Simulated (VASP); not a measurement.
Method: PBEsol GGA, VASP's PBE PAW potentials (set 64) (plane waves; VASP).

A VASP calculation is set up with these files.

**INCAR**
```
ALGO = Normal
EDIFF = 1E-7
ENCUT = 400
GGA = PS
ICHARG = 11
ISMEAR = 0
LASPH = .TRUE.
LCHARG = .FALSE.
LMAXMIX = 4
LORBIT = 11
LREAL = .FALSE.
LWAVE = .FALSE.
NELM = 100
PREC = Accurate
SIGMA = 0.05
SYSTEM = Ag
```

**POSCAR**
```
Ag
1.0
 -1.6107232445   1.6107232445   1.6107232445
  1.6107232445  -1.6107232445   1.6107232445
  1.6107232445   1.6107232445  -1.6107232445
Ag
1
Direct
  0.0000000000   0.0000000000   0.0000000000
```

KPOINTS:
```
k-points along high-symmetry lines
15
Line-mode
Reciprocal
  0.000000   0.000000   0.000000 ! GAMMA
  0.500000  -0.500000   0.500000 ! H

  0.500000  -0.500000   0.500000 ! H
  0.000000   0.000000   0.500000 ! N

  0.000000   0.000000   0.500000 ! N
  0.000000   0.000000   0.000000 ! GAMMA

  0.000000   0.000000   0.000000 ! GAMMA
  0.250000   0.250000   0.250000 ! P

  0.250000   0.250000   0.250000 ! P
  0.500000  -0.500000   0.500000 ! H

  0.250000   0.250000   0.250000 ! P
  0.000000   0.000000   0.500000 ! N
```

POTCAR, in this order: Ag (PBE.64 set). Program: vasp_std. Read from the step before: CHGCAR.

Output

### OSZICAR
```
       N       E                     dE             d eps       ncg     rms          rms(c)
DAV:   1     0.342285438878E+02    0.34229E+02   -0.50084E+03  1788   0.885E+02
DAV:   2    -0.327092261937E+01   -0.37499E+02   -0.36116E+02  1703   0.182E+02
DAV:   3    -0.353094264338E+01   -0.26002E+00   -0.25997E+00  1856   0.175E+01
DAV:   4    -0.353153232168E+01   -0.58968E-03   -0.58967E-03  1790   0.780E-01
DAV:   5    -0.353153726486E+01   -0.49432E-05   -0.49430E-05  1733   0.615E-02
DAV:   6    -0.353153732020E+01   -0.55341E-07   -0.55341E-07  1791   0.596E-03
   1 F= -.35315373E+01 E0= -.35315373E+01  d E =-.967339E-12
```

OUTCAR:
```
 val. band max:        9.4011497806   @ k =   0.0714   0.0714   0.4286

 cond. band min:       9.8546075806   @ k =   0.0893   0.0893   0.4107



 k-point     1 :       0.0000    0.0000    0.0000
  band No.  band energies     occupation
      1       0.5392      2.00000
      2       3.5449      2.00000
      3       3.5449      2.00000
      4       3.5449      2.00000
      5       4.9395      2.00000
      6       4.9395      2.00000
      7      26.5281      0.00000
      8      26.5281      0.00000
      9      26.5281      0.00000

 k-point     2 :       0.0357   -0.0357    0.0357
  band No.  band energies     occupation
      1       0.6255      2.00000
      2       3.5483      2.00000
      3       3.5483      2.00000
      4       3.5700      2.00000
      5       4.9002      2.00000
      6       4.9547      2.00000
      7      26.2893      0.00000
      8      26.5896      0.00000
      9      26.5896      0.00000

 k-point     3 :       0.0714   -0.0714    0.0714
  band No.  band energies     occupation
      1       0.8795      2.00000
      2       3.5610      2.00000
      3       3.5610      2.00000
      4       3.6443      2.00000
      5       4.7847      2.00000
      6       5.0004      2.00000
      7      25.7195      0.00000
      8      26.7039      0.00000
      9      26.7039      0.00000

 k-point     4 :       0.1071   -0.1071    0.1071
  band No.  band energies     occupation
      1       1.2836      2.00000
      2       3.5897      2.00000
      3       3.5897      2.00000
      4       3.7650      2.00000
      5       4.5999      2.00000
      6       5.0798      2.00000
      7      25.0475      0.00000
      8      26.5992      0.00000
      9      26.5992      0.00000

 k-point     5 :       0.1429   -0.1429    0.1429
  band No.  band energies     occupation
      1       1.8001      2.00000
      2       3.6435      2.00000
      3       3.6435      2.00000
      4       3.9274      2.00000
...
```

The density is held fixed in this step, so its total energy and stress have no physical meaning. This crystal is a metal: the "val. band max" and "cond. band min" are only the highest level counted as filled and the lowest counted as empty at the sampled k-points, on a band that crosses the Fermi level, so their difference is no band gap. The occupations come from filling the k-points along these lines alone, which don't sample the zone evenly, so the Fermi level must be taken from the self-consistent step before.

The structure was generated: Ag was put into the bcc type (Im-3m), which need not be its known phase. It was relaxed first.
